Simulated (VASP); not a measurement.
Calculation: PBE GGA, VASP's PBE PAW potentials (set 64) (plane waves; VASP).

Input for VASP

File KPOINTS:
```
Automatic mesh
0
Gamma
7 7 7
0 0 0
```

File POSCAR:
```
Ge
2.8794740
  0.0000000000   0.9999998369   0.9999998369
  0.9999998369   0.0000000000   0.9999998369
  0.9999998369   0.9999998369   0.0000000000
Ge
2
Cart
  1.9999996738   1.9999996738   1.9999996738
  0.4999999185   0.4999999185   0.4999999185
```

### INCAR
```
! general
SYSTEM   =  Ge
PREC     =  Accurate
ENCUT    =  520   ! plane-wave cut-off (eV)
LREAL    =  .FALSE.   ! projection in real space or not
LASPH    =  .TRUE.

! electronic loop
EDIFF    =  1E-6
NELM     =  100   ! most electronic steps
ALGO     =  Normal   ! blocked Davidson
LMAXMIX  =  4

! smearing
ISMEAR   =  0   ! Gaussian
SIGMA    =  0.05   ! width (eV)

! functional
GGA      =  PE   ! PBE

! output
LWAVE    =  .FALSE.
LCHARG   =  .TRUE.
```

POTCAR, in this order: Ge_d (PBE.64 set). Program: vasp_std.

Output of the run:

File OSZICAR:
```
       N       E                     dE             d eps       ncg     rms          rms(c)
DAV:   1     0.160738716616E+03    0.16074E+03   -0.15424E+04   732   0.409E+03
DAV:   2     0.115089609003E+02   -0.14923E+03   -0.14718E+03   728   0.525E+02
DAV:   3    -0.842679419014E+01   -0.19936E+02   -0.19799E+02   798   0.146E+02
DAV:   4    -0.907724093900E+01   -0.65045E+00   -0.64864E+00   806   0.305E+01
DAV:   5    -0.908872255876E+01   -0.11482E-01   -0.11479E-01   810   0.419E+00    0.300E+00
DAV:   6    -0.904181212511E+01    0.46910E-01   -0.21189E-02   794   0.172E+00    0.180E+00
DAV:   7    -0.901397402349E+01    0.27838E-01   -0.51553E-02   766   0.233E+00    0.156E-01
DAV:   8    -0.901571609293E+01   -0.17421E-02   -0.66924E-03   818   0.130E+00    0.555E-02
DAV:   9    -0.901574948931E+01   -0.33396E-04   -0.29192E-04   922   0.335E-01    0.193E-02
DAV:  10    -0.901578607776E+01   -0.36588E-04   -0.10407E-04   768   0.137E-01    0.588E-03
DAV:  11    -0.901578755499E+01   -0.14772E-05   -0.99058E-06   914   0.617E-02    0.187E-03
DAV:  12    -0.901578775950E+01   -0.20452E-06   -0.56785E-07   544   0.120E-02
   1 F= -.90157878E+01 E0= -.90155988E+01  d E =-.377843E-03
```

OUTCAR:
```
------------------------ aborting loop because EDIFF is reached ----------------------------------------
  FORCE on cell =-STRESS in cart. coord.  units (eV):
  Direction    XX          YY          ZZ          XY          YZ          ZX
  --------------------------------------------------------------------------------------
  Total        0.0093830      0.0093830      0.0093830     -0.0000000      0.0000000     -0.0000000
  in kB        0.3148361      0.3148361      0.3148361     -0.0000000      0.0000000     -0.0000000
  external PRESSURE =       0.3148361 kB  Pullay stress =       0.0000000 kB
  volume of cell :       47.75
      direct lattice vectors                 reciprocal lattice vectors
     0.000000000  2.879473530  2.879473530    -0.173642853  0.173642853  0.173642853
     2.879473530  0.000000000  2.879473530     0.173642853 -0.173642853  0.173642853
     2.879473530  2.879473530  0.000000000     0.173642853  0.173642853 -0.173642853
 POSITION                                       TOTAL-FORCE (eV/Angst)
 -----------------------------------------------------------------------------------
      0.00000      0.00000      0.00000         0.000000     -0.000000     -0.000000
      1.43974      1.43974      1.43974        -0.000000      0.000000      0.000000
 -----------------------------------------------------------------------------------
    total drift:                                0.000000      0.000000      0.000000
  FREE ENERGIE OF THE ION-ELECTRON SYSTEM (eV)
  ---------------------------------------------------
  free  energy   TOTEN  =        -9.0157877595 eV

  energy  without entropy=       -9.0154099163  energy(sigma->0) =       -9.01559884
```
(Selected blocks of OUTCAR.)

OUTCAR:
```
 val. band max:        4.4934878057   @ k =   0.0000   0.0000   0.0000

 cond. band min:       4.5624269551   @ k =   0.4286   0.0000   0.0000


 Fermi energy:         4.4994410019

 k-point     1 :       0.0000    0.0000    0.0000
  band No.  band energies     occupation
      1     -20.2520      2.00000
      2     -20.2520      2.00000
      3     -20.2520      2.00000
      4     -20.2199      2.00000
      5     -20.2199      2.00000
      6     -20.0363      2.00000
      7     -20.0363      2.00000
      8     -20.0363      2.00000
      9     -20.0272      2.00000
     10     -20.0272      2.00000
     11      -7.8848      2.00000
     12       4.0520      2.00000
     13       4.4935      1.13393
     14       4.4935      1.13372
     15       4.4935      1.13372
     16       7.0214      0.00000
     17       7.0215      0.00000
     18       7.0215      0.00000

 k-point     2 :       0.1429    0.0000    0.0000
  band No.  band energies     occupation
      1     -20.2604      2.00000
      2     -20.2604      2.00000
      3     -20.2492      2.00000
      4     -20.2080      2.00000
      5     -20.2080      2.00000
      6     -20.0497      2.00000
      7     -20.0497      2.00000
      8     -20.0396      2.00000
      9     -20.0159      2.00000
     10     -20.0159      2.00000
     11      -7.6493      2.00000
     12       1.7247      2.00000
     13       4.1074      2.00000
     14       4.1074      2.00000
     15       5.2930      0.00000
     16       7.5420      0.00000
     17       7.5421      0.00000
     18       8.0763      0.00000

 k-point     3 :       0.2857    0.0000    0.0000
  band No.  band energies     occupation
      1     -20.2695      2.00000
      2     -20.2695      2.00000
      3     -20.2426      2.00000
      4     -20.1919      2.00000
      5     -20.1919      2.00000
      6     -20.0626      2.00000
      7     -20.0626      2.00000
      8     -20.0472      2.00000
      9     -20.0064      2.00000
...
```

The compound is Ge in the diamond structure. PBE gives it no gap here: at Γ, bands 13 to 15 are degenerate and partly filled, and the s-like band 12 lies below them. The printed band edges therefore don't mark a true gap. It was relaxed first, which changed the volume by +5 %.
